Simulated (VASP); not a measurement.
# SmSb with r2SCAN + rVV10 + U: from relaxation to properties, part 7 of 11

Wanted: the relaxed cell of SmSb and its properties. The start is a cell from a database of measured crystal structures.

VASP 6.6.1, plane waves and PAW; the level of theory is named at each step.

Still holding for the runs below: The magnetic order is the lowest of the few collinear ones that converged above; longer or canted patterns were not tried. The cell is doubled for it, so bands and modes from the zone boundary of the chemical cell fold onto Γ and the labels are those of the larger cell. The k-mesh is coarse for a metal. DFT+U on an f shell has many metastable occupations, and no search among them was made.

So far. Step 4 (Magnetic order: antiferromagnetic, q = (1/2, 1/2, 0)): The energy lies -342.2 meV an atom from the first pattern. The run ends antiferromagnetic with a largest moment of 4.89 μB, and the mesh shows no gap. Step 5 (The orders side by side): The session goes on in the lowest magnetic state found: antiferromagnetic, q = (1/2, 1/2, 0). The next one lies 319.4 meV an atom higher.

### Step 6. Full relaxation (r2SCAN + rVV10 + U)

This step: r2SCAN with rVV10, DFT+U (Sm f 7 eV), spin-polarised from an antiferromagnetic start; plane waves and PAW (Sm, Sb) (VASP 6.6.1).

The start need not lie at this functional's minimum. ISIF = 3 frees volume, shape and positions, and EDIFFG sets the threshold on forces and stress at which the search stops.

File INCAR:

```
SYSTEM = SmSb
PREC = Accurate
ENCUT = 450
EDIFF = 1E-06
NELM = 150
ISMEAR = 0
SIGMA = 0.05
LREAL = .FALSE.
ALGO = Normal
METAGGA = R2SCAN
LUSE_VDW = .TRUE.
IVDW_NL = 2
BPARAM = 11.95
CPARAM = 0.0093
LASPH = .TRUE.
NBANDS = 29
ISPIN = 2
MAGMOM = 4.89 -4.89 0.03 -0.03
LDAU = .TRUE.
LDAUTYPE = 2
LDAUL = 3 -1
LDAUU = 7 0
LDAUJ = 0 0
LDAUPRINT = 1
LMAXMIX = 6
AMIX = 0.2
BMIX = 1E-04
AMIX_MAG = 0.8
BMIX_MAG = 1E-04
LORBIT = 11
LWAVE = .FALSE.
LCHARG = .FALSE.
KPAR = 4
IBRION = 2
NSW = 60
ISIF = 3
EDIFFG = -0.01
```

File POSCAR:

```
SmSb
1.0
    3.1340000000      3.1340000000      0.0000000000
   -3.1340000000      3.1340000000      0.0000000000
    0.0000000000      0.0000000000      6.2680000000
Sm Sb
2 2
Direct
    0.0000000000      0.0000000000      0.5000000000
    0.5000000000      0.5000000000      0.0000000000
    0.0000000000      0.0000000000      0.0000000000
    0.5000000000      0.5000000000      0.5000000000
```

File KPOINTS:

```
Automatic mesh
0
Gamma
5 5 4
0 0 0
```

The projector-augmented-wave data sets are Sm and Sb (PBE family, release 64).

Started as:

```
$ mpirun -np 4 vasp_std
```

Log:

```text
[... set-up lines as in an earlier step ...]
 entering main loop
       N       E                     dE             d eps       ncg     rms          rms(c)
Total rVV10 correction in eV:      1.1382301    52.6643118
Total rVV10 correction in eV:      1.1382301    52.6643118
Total rVV10 correction in eV:      1.1382301    52.6643118
Total rVV10 correction in eV:      1.1382301    52.6643118
DAV:   1     0.308733175310E+03    0.30873E+03   -0.13473E+04  2533   0.443E+03
DAV:   2    -0.214835416693E+02   -0.33022E+03   -0.31027E+03  3288   0.456E+02
DAV:   3    -0.104134792671E+03   -0.82651E+02   -0.80896E+02  3722   0.347E+02
DAV:   4    -0.115322467628E+03   -0.11188E+02   -0.11054E+02  4152   0.961E+01
DAV:   5    -0.117393302167E+03   -0.20708E+01   -0.20442E+01  4160   0.347E+01    0.631E+01
Total rVV10 correction in eV:      1.1182754    52.6643119
Total rVV10 correction in eV:      1.1182754    52.6643119
Total rVV10 correction in eV:      1.1182754    52.6643119
Total rVV10 correction in eV:      1.1182754    52.6643119
DAV:   6    -0.127199593030E+03   -0.98063E+01   -0.88640E+01  3203   0.198E+02    0.763E+01
Total rVV10 correction in eV:      1.1298570    52.6643113
Total rVV10 correction in eV:      1.1298570    52.6643113
Total rVV10 correction in eV:      1.1298570    52.6643113
Total rVV10 correction in eV:      1.1298570    52.6643113
DAV:   7    -0.124380733983E+03    0.28189E+01   -0.78793E+00  3725   0.550E+01    0.525E+01
Total rVV10 correction in eV:      1.1510633    52.6643113
Total rVV10 correction in eV:      1.1510633    52.6643113
Total rVV10 correction in eV:      1.1510633    52.6643113
Total rVV10 correction in eV:      1.1510633    52.6643113
DAV:   8    -0.118573722364E+03    0.58070E+01   -0.12861E+01  3235   0.815E+01    0.280E+01
Total rVV10 correction in eV:      1.1671008    52.6643118
Total rVV10 correction in eV:      1.1671008    52.6643118
Total rVV10 correction in eV:      1.1671008    52.6643118
Total rVV10 correction in eV:      1.1671008    52.6643118
DAV:   9    -0.123607711600E+03   -0.50340E+01   -0.27439E+01  4176   0.631E+01    0.255E+01
Total rVV10 correction in eV:      1.1744212    52.6643127
Total rVV10 correction in eV:      1.1744212    52.6643127
Total rVV10 correction in eV:      1.1744212    52.6643127
Total rVV10 correction in eV:      1.1744212    52.6643127
DAV:  10    -0.125783345907E+03   -0.21756E+01   -0.25182E+00  3582   0.106E+02    0.196E+01
Total rVV10 correction in eV:      1.1723585    52.6643128
Total rVV10 correction in eV:      1.1723585    52.6643128
Total rVV10 correction in eV:      1.1723585    52.6643128
Total rVV10 correction in eV:      1.1723585    52.6643128
DAV:  11    -0.125608378149E+03    0.17497E+00   -0.48537E+00  3881   0.726E+01    0.130E+01
Total rVV10 correction in eV:      1.1727583    52.6643128
Total rVV10 correction in eV:      1.1727583    52.6643128
Total rVV10 correction in eV:      1.1727583    52.6643128
Total rVV10 correction in eV:      1.1727583    52.6643128
DAV:  12    -0.125869475778E+03   -0.26110E+00   -0.13227E+00  3491   0.871E+00    0.157E+01
Total rVV10 correction in eV:      1.1751253    52.6643128
Total rVV10 correction in eV:      1.1751253    52.6643128
Total rVV10 correction in eV:      1.1751253    52.6643128
Total rVV10 correction in eV:      1.1751253    52.6643128
DAV:  13    -0.125477795686E+03    0.39168E+00   -0.70738E-01  3475   0.199E+01    0.204E+01
Total rVV10 correction in eV:      1.1707945    52.6643128
Total rVV10 correction in eV:      1.1707945    52.6643128
Total rVV10 correction in eV:      1.1707945    52.6643128
Total rVV10 correction in eV:      1.1707945    52.6643128
DAV:  14    -0.126075484579E+03   -0.59769E+00   -0.36053E-01  3522   0.188E+01    0.113E+01
Total rVV10 correction in eV:      1.1606786    52.6643128
Total rVV10 correction in eV:      1.1606786    52.6643128
Total rVV10 correction in eV:      1.1606786    52.6643128
Total rVV10 correction in eV:      1.1606786    52.6643128
DAV:  15    -0.126443220553E+03   -0.36774E+00   -0.49727E-01  3302   0.139E+01    0.771E+00
Total rVV10 correction in eV:      1.1567383    52.6643128
Total rVV10 correction in eV:      1.1567383    52.6643128
Total rVV10 correction in eV:      1.1567383    52.6643128
Total rVV10 correction in eV:      1.1567383    52.6643128
DAV:  16    -0.126547643110E+03   -0.10442E+00   -0.37330E-01  4017   0.105E+01    0.127E+01
Total rVV10 correction in eV:      1.1576081    52.6643128
Total rVV10 correction in eV:      1.1576081    52.6643128
Total rVV10 correction in eV:      1.1576081    52.6643128
Total rVV10 correction in eV:      1.1576081    52.6643128
DAV:  17    -0.126533067546E+03    0.14576E-01   -0.12365E-01  3760   0.305E+00    0.133E+01
Total rVV10 correction in eV:      1.1570477    52.6643128
Total rVV10 correction in eV:      1.1570477    52.6643128
Total rVV10 correction in eV:      1.1570477    52.6643128
Total rVV10 correction in eV:      1.1570477    52.6643128
DAV:  18    -0.126536656456E+03   -0.35889E-02   -0.19892E-02  4104   0.131E+00    0.142E+01
Total rVV10 correction in eV:      1.1567278    52.6643129
Total rVV10 correction in eV:      1.1567278    52.6643129
Total rVV10 correction in eV:      1.1567278    52.6643129
Total rVV10 correction in eV:      1.1567278    52.6643129
DAV:  19    -0.126541271430E+03   -0.46150E-02   -0.13930E-02  3680   0.228E+00    0.155E+01
Total rVV10 correction in eV:      1.1563030    52.6643129
Total rVV10 correction in eV:      1.1563030    52.6643129
Total rVV10 correction in eV:      1.1563030    52.6643129
Total rVV10 correction in eV:      1.1563030    52.6643129
DAV:  20    -0.126539992519E+03    0.12789E-02   -0.83313E-03  3659   0.237E+00    0.119E+01
Total rVV10 correction in eV:      1.1547888    52.6643129
Total rVV10 correction in eV:      1.1547888    52.6643129
Total rVV10 correction in eV:      1.1547888    52.6643129
Total rVV10 correction in eV:      1.1547888    52.6643129
DAV:  21    -0.126543336709E+03   -0.33442E-02   -0.23813E-01  3267   0.116E+01    0.137E+01
Total rVV10 correction in eV:      1.1557081    52.6643129
Total rVV10 correction in eV:      1.1557081    52.6643129
Total rVV10 correction in eV:      1.1557081    52.6643129
Total rVV10 correction in eV:      1.1557081    52.6643129
DAV:  22    -0.126542617266E+03    0.71944E-03   -0.71505E-02  3531   0.867E+00    0.109E+01
Total rVV10 correction in eV:      1.1541403    52.6643129
Total rVV10 correction in eV:      1.1541403    52.6643129
Total rVV10 correction in eV:      1.1541403    52.6643129
Total rVV10 correction in eV:      1.1541403    52.6643129
DAV:  23    -0.126553682686E+03   -0.11065E-01   -0.39103E-02  3192   0.507E+00    0.938E+00
[...]
Total rVV10 correction in eV:      1.1654030    52.6643104
DAV:  11    -0.126538438698E+03   -0.61716E-03   -0.20630E-03  3863   0.582E-01    0.856E-01
Total rVV10 correction in eV:      1.1653653    52.6643104
Total rVV10 correction in eV:      1.1653653    52.6643104
Total rVV10 correction in eV:      1.1653653    52.6643104
Total rVV10 correction in eV:      1.1653653    52.6643104
DAV:  12    -0.126538612508E+03   -0.17381E-03   -0.53878E-04  3880   0.283E-01    0.824E-01
Total rVV10 correction in eV:      1.1652904    52.6643104
Total rVV10 correction in eV:      1.1652904    52.6643104
Total rVV10 correction in eV:      1.1652904    52.6643104
Total rVV10 correction in eV:      1.1652904    52.6643104
DAV:  13    -0.126538757490E+03   -0.14498E-03   -0.16300E-04  3694   0.283E-01    0.587E-01
Total rVV10 correction in eV:      1.1652738    52.6643104
Total rVV10 correction in eV:      1.1652738    52.6643104
Total rVV10 correction in eV:      1.1652738    52.6643104
Total rVV10 correction in eV:      1.1652738    52.6643104
DAV:  14    -0.126538910232E+03   -0.15274E-03   -0.18428E-04  3838   0.208E-01    0.320E-01
Total rVV10 correction in eV:      1.1652803    52.6643104
Total rVV10 correction in eV:      1.1652803    52.6643104
Total rVV10 correction in eV:      1.1652803    52.6643104
Total rVV10 correction in eV:      1.1652803    52.6643104
DAV:  15    -0.126538944947E+03   -0.34715E-04   -0.26349E-04  4070   0.329E-01    0.429E-01
Total rVV10 correction in eV:      1.1652953    52.6643104
Total rVV10 correction in eV:      1.1652953    52.6643104
Total rVV10 correction in eV:      1.1652953    52.6643104
Total rVV10 correction in eV:      1.1652953    52.6643104
DAV:  16    -0.126538984773E+03   -0.39827E-04   -0.13763E-04  3956   0.301E-01    0.226E-01
Total rVV10 correction in eV:      1.1653242    52.6643104
Total rVV10 correction in eV:      1.1653242    52.6643104
Total rVV10 correction in eV:      1.1653242    52.6643104
Total rVV10 correction in eV:      1.1653242    52.6643104
DAV:  17    -0.126538979644E+03    0.51294E-05   -0.86379E-05  3987   0.193E-01    0.100E-01
Total rVV10 correction in eV:      1.1653465    52.6643104
Total rVV10 correction in eV:      1.1653465    52.6643104
Total rVV10 correction in eV:      1.1653465    52.6643104
Total rVV10 correction in eV:      1.1653465    52.6643104
DAV:  18    -0.126538982528E+03   -0.28839E-05   -0.25351E-05  3637   0.671E-02    0.778E-02
Total rVV10 correction in eV:      1.1653477    52.6643104
Total rVV10 correction in eV:      1.1653477    52.6643104
Total rVV10 correction in eV:      1.1653477    52.6643104
Total rVV10 correction in eV:      1.1653477    52.6643104
DAV:  19    -0.126538983006E+03   -0.47765E-06   -0.55938E-06  2934   0.207E-02
Total rVV10 correction in eV:      1.1654360    52.6643104
Total rVV10 correction in eV:      1.1654360    52.6643104
Total rVV10 correction in eV:      1.1654360    52.6643104
Total rVV10 correction in eV:      1.1654360    52.6643104
Total rVV10 correction in eV:      1.1653591    52.6643104
Total rVV10 correction in eV:      1.1653591    52.6643104
Total rVV10 correction in eV:      1.1653591    52.6643104
Total rVV10 correction in eV:      1.1653591    52.6643104
   2 F= -.12653898E+03 E0= -.12653823E+03  d E =-.594853E-02  mag=    -0.0000
[...]
3 F= -.12654196E+03 E0= -.12654141E+03  d E =-.892997E-02  mag=     0.0000
[...]
4 F= -.12654197E+03 E0= -.12654140E+03  d E =-.893266E-02  mag=     0.0000
[...]
5 F= -.12654113E+03 E0= -.12654045E+03  d E =-.809721E-02  mag=    -0.0000
[...]
6 F= -.12654193E+03 E0= -.12654134E+03  d E =-.889109E-02  mag=    -0.0000
[...]
7 F= -.12654201E+03 E0= -.12654144E+03  d E =-.796191E-04  mag=    -0.0000
 trial-energy change:   -0.000080  1 .order   -0.000120   -0.000476    0.000236
 step:   0.5477(harm=  0.6248)  dis= 0.00000  next Energy=  -126.542057 (dE=-0.131E-03)
 bond charge predicted
       N       E                     dE             d eps       ncg     rms          rms(c)
Total rVV10 correction in eV:      1.1578466    52.6643112
Total rVV10 correction in eV:      1.1578466    52.6643112
Total rVV10 correction in eV:      1.1578466    52.6643112
Total rVV10 correction in eV:      1.1578466    52.6643112
DAV:   1    -0.126542759904E+03   -0.75515E-03   -0.14879E-02  3580   0.470E+00    0.211E+00
Total rVV10 correction in eV:      1.1581184    52.6643112
Total rVV10 correction in eV:      1.1581184    52.6643112
Total rVV10 correction in eV:      1.1581184    52.6643112
Total rVV10 correction in eV:      1.1581184    52.6643112
DAV:   2    -0.126542444588E+03    0.31532E-03   -0.30535E-03  3700   0.106E+00    0.882E-01
Total rVV10 correction in eV:      1.1583272    52.6643112
Total rVV10 correction in eV:      1.1583272    52.6643112
Total rVV10 correction in eV:      1.1583272    52.6643112
Total rVV10 correction in eV:      1.1583272    52.6643112
DAV:   3    -0.126542173854E+03    0.27073E-03   -0.73271E-04  3383   0.783E-01    0.472E-01
Total rVV10 correction in eV:      1.1584534    52.6643112
Total rVV10 correction in eV:      1.1584534    52.6643112
Total rVV10 correction in eV:      1.1584534    52.6643112
Total rVV10 correction in eV:      1.1584534    52.6643112
DAV:   4    -0.126542109075E+03    0.64778E-04   -0.30756E-04  4088   0.386E-01    0.374E-01
Total rVV10 correction in eV:      1.1584694    52.6643112
Total rVV10 correction in eV:      1.1584694    52.6643112
Total rVV10 correction in eV:      1.1584694    52.6643112
Total rVV10 correction in eV:      1.1584694    52.6643112
DAV:   5    -0.126542110801E+03   -0.17254E-05   -0.52920E-05  3944   0.776E-02    0.145E-01
Total rVV10 correction in eV:      1.1585151    52.6643112
Total rVV10 correction in eV:      1.1585151    52.6643112
Total rVV10 correction in eV:      1.1585151    52.6643112
Total rVV10 correction in eV:      1.1585151    52.6643112
DAV:   6    -0.126542092091E+03    0.18709E-04   -0.23567E-05  3880   0.102E-01    0.229E-01
Total rVV10 correction in eV:      1.1585386    52.6643112
Total rVV10 correction in eV:      1.1585386    52.6643112
Total rVV10 correction in eV:      1.1585386    52.6643112
Total rVV10 correction in eV:      1.1585386    52.6643112
DAV:   7    -0.126542085418E+03    0.66737E-05   -0.14227E-05  3942   0.517E-02    0.116E-01
Total rVV10 correction in eV:      1.1585720    52.6643112
Total rVV10 correction in eV:      1.1585720    52.6643112
Total rVV10 correction in eV:      1.1585720    52.6643112
Total rVV10 correction in eV:      1.1585720    52.6643112
DAV:   8    -0.126542077242E+03    0.81754E-05   -0.13730E-05  3571   0.687E-02    0.758E-02
Total rVV10 correction in eV:      1.1586135    52.6643112
Total rVV10 correction in eV:      1.1586135    52.6643112
Total rVV10 correction in eV:      1.1586135    52.6643112
Total rVV10 correction in eV:      1.1586135    52.6643112
DAV:   9    -0.126542072351E+03    0.48910E-05   -0.37590E-05  4144   0.122E-01    0.214E-02
Total rVV10 correction in eV:      1.1586114    52.6643112
Total rVV10 correction in eV:      1.1586114    52.6643112
Total rVV10 correction in eV:      1.1586114    52.6643112
Total rVV10 correction in eV:      1.1586114    52.6643112
DAV:  10    -0.126542073304E+03   -0.95256E-06   -0.71751E-06  2980   0.187E-02
Total rVV10 correction in eV:      1.1586423    52.6643112
Total rVV10 correction in eV:      1.1586423    52.6643112
Total rVV10 correction in eV:      1.1586423    52.6643112
Total rVV10 correction in eV:      1.1586423    52.6643112
Total rVV10 correction in eV:      1.1586141    52.6643112
Total rVV10 correction in eV:      1.1586141    52.6643112
Total rVV10 correction in eV:      1.1586141    52.6643112
Total rVV10 correction in eV:      1.1586141    52.6643112
   8 F= -.12654207E+03 E0= -.12654150E+03  d E =-.147742E-03  mag=    -0.0000
 curvature:  -0.29 expect dE=-0.678E-05 dE for cont linesearch -0.318E-05
 trial: gam= 0.00000 g(F)=  0.155E-58 g(S)=  0.231E-04 ort =-0.743E-04 (trialstep = 0.857E+00)
 search vector abs. value=  0.231E-04
 reached required accuracy - stopping structural energy minimisation
```

Elapsed: 23 min, on 4 MPI ranks of Intel Xeon Platinum 8488C (Sapphire Rapids), shared host; peak memory 2 GiB; 1.5 h of CPU time.

(Continued in part 8 of 11.)

[Lines on the potential files, build, host, timing and source positions are cut from VASP's logs without a mark.]

[Logs are printed without paths, hosts, clocks, repeated set-up lines and the standing remarks that a program may print on its own settings, such as how far it seeks lower states.]

[Hosts, paths, dates, database ids (printed as entryN), source tags and the programs' standing remarks are cut or masked in the printed files.]

[A measured line is paired with the nearest computed mode of its activity, which favours agreement.]

[In band tables of VASP the shares of atoms and orbitals are scaled to a sum of 1 inside the atoms' spheres.]
